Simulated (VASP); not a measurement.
Computed with LDA (Ceperley-Alder, Perdew-Zunger), VASP's LDA PAW potentials (set 64) (plane waves; VASP).

Input for VASP

**INCAR**
```
! general
SYSTEM   =  SrTiO3
PREC     =  Accurate
ENCUT    =  400
LREAL    =  .FALSE.
LASPH    =  .TRUE.

! electronic loop
EDIFF    =  1E-6   ! SCF stop (eV)
NELM     =  100   ! most electronic steps
ALGO     =  Normal   ! blocked Davidson
LMAXMIX  =  4

! smearing
ISMEAR   =  -1
SIGMA    =  0.01

! ions
ISIF     =  2   ! forces and stress, cell fixed

! output
LWAVE    =  .FALSE.
LCHARG   =  .FALSE.
```

File KPOINTS:
```
K-points
0
G
6 6 6
0 0 0
```

### POSCAR
```
SrTiO3
7.810
  0.5000000000   0.0000000000   0.0000000000
  0.0000000000   0.5000000000   0.0000000000
  0.0000000000   0.0000000000   0.5000000000
Sr Ti O
1 1 3
Direct
  0.0105040000   0.0021180000   0.0041100000
  0.4984190000   0.4925960000   0.5001020000
  0.4882020000   0.0062580000   0.4886410000
 -0.0051800000   0.5005610000   0.5129340000
  0.5080560000   0.4984670000  -0.0057870000
```

POTCAR, in this order: Sr_sv Ti_sv O (LDA.64 set). Program: vasp_std.

What VASP printed:

### OSZICAR
```
       N       E                     dE             d eps       ncg     rms          rms(c)
DAV:   1     0.391748942989E+03    0.39175E+03   -0.18939E+04  5392   0.154E+03
DAV:   2    -0.167561079834E+02   -0.40851E+03   -0.40077E+03  6656   0.452E+02
DAV:   3    -0.525640102421E+02   -0.35808E+02   -0.35481E+02  7848   0.132E+02
DAV:   4    -0.540499398369E+02   -0.14859E+01   -0.14854E+01  7824   0.235E+01
DAV:   5    -0.540889481446E+02   -0.39008E-01   -0.39007E-01  7464   0.313E+00    0.273E+01
DAV:   6    -0.443880912590E+02    0.97009E+01   -0.64816E+01  8496   0.736E+01    0.175E+01
DAV:   7    -0.443035151011E+02    0.84576E-01   -0.90586E+00  6696   0.237E+01    0.109E+01
DAV:   8    -0.442894174449E+02    0.14098E-01   -0.22032E+00  6888   0.159E+01    0.321E+00
DAV:   9    -0.441700667255E+02    0.11935E+00   -0.59266E-01  6224   0.794E+00    0.836E-01
DAV:  10    -0.441726053955E+02   -0.25387E-02   -0.94353E-02  7816   0.217E+00    0.765E-01
DAV:  11    -0.441666200957E+02    0.59853E-02   -0.61259E-02  8272   0.218E+00    0.229E-01
DAV:  12    -0.441660870860E+02    0.53301E-03   -0.31935E-03  6216   0.624E-01    0.880E-02
DAV:  13    -0.441660178792E+02    0.69207E-04   -0.72805E-04  6968   0.171E-01    0.494E-02
DAV:  14    -0.441660177060E+02    0.17323E-06   -0.39160E-05  8728   0.428E-02    0.158E-02
DAV:  15    -0.441660155220E+02    0.21840E-05   -0.16172E-05  6840   0.376E-02    0.626E-03
DAV:  16    -0.441660147726E+02    0.74939E-06   -0.41655E-06  5512   0.197E-02
   1 F= -.44166015E+02 E0= -.44166015E+02  d E =-.443045E-15
```

File OUTCAR:
```
------------------------ aborting loop because EDIFF is reached ----------------------------------------
  FORCE on cell =-STRESS in cart. coord.  units (eV):
  Direction    XX          YY          ZZ          XY          YZ          ZX
  --------------------------------------------------------------------------------------
  Total       -4.1050992     -4.0311753     -4.0574342      0.0132183     -0.0005532      0.0113165
  in kB     -110.4513753   -108.4623860   -109.1689045      0.3556512     -0.0148836      0.3044796
  external PRESSURE =    -109.3608886 kB  Pullay stress =       0.0000000 kB
  volume of cell :       59.55
      direct lattice vectors                 reciprocal lattice vectors
     3.905000000  0.000000000  0.000000000     0.256081946  0.000000000  0.000000000
     0.000000000  3.905000000  0.000000000     0.000000000  0.256081946  0.000000000
     0.000000000  0.000000000  3.905000000     0.000000000  0.000000000  0.256081946
 POSITION                                       TOTAL-FORCE (eV/Angst)
 -----------------------------------------------------------------------------------
      0.04102      0.00827      0.01605        -0.172787     -0.081275     -0.087043
      1.94633      1.92359      1.95290         0.155513      0.065733      0.071889
      1.90643      0.02444      1.90814         0.033670     -0.256881      0.009289
      3.88477      1.95469      2.00301         0.201549      0.123268     -0.297189
      1.98396      1.94651      3.88240        -0.217946      0.149156      0.303053
 -----------------------------------------------------------------------------------
    total drift:                               -0.000294     -0.000611      0.000614
  FREE ENERGIE OF THE ION-ELECTRON SYSTEM (eV)
  ---------------------------------------------------
  free  energy   TOTEN  =       -44.1660147726 eV

  energy  without entropy=      -44.1660147726  energy(sigma->0) =      -44.16601477
```
(Selected blocks of OUTCAR.)

At this cut-off the stress carries a Pulay error, which pulls relaxed volumes low.

The structure is a typed SrTiO3 crystal (Pm-3m). The cell was not relaxed at this level, atoms are displaced from their ideal sites.
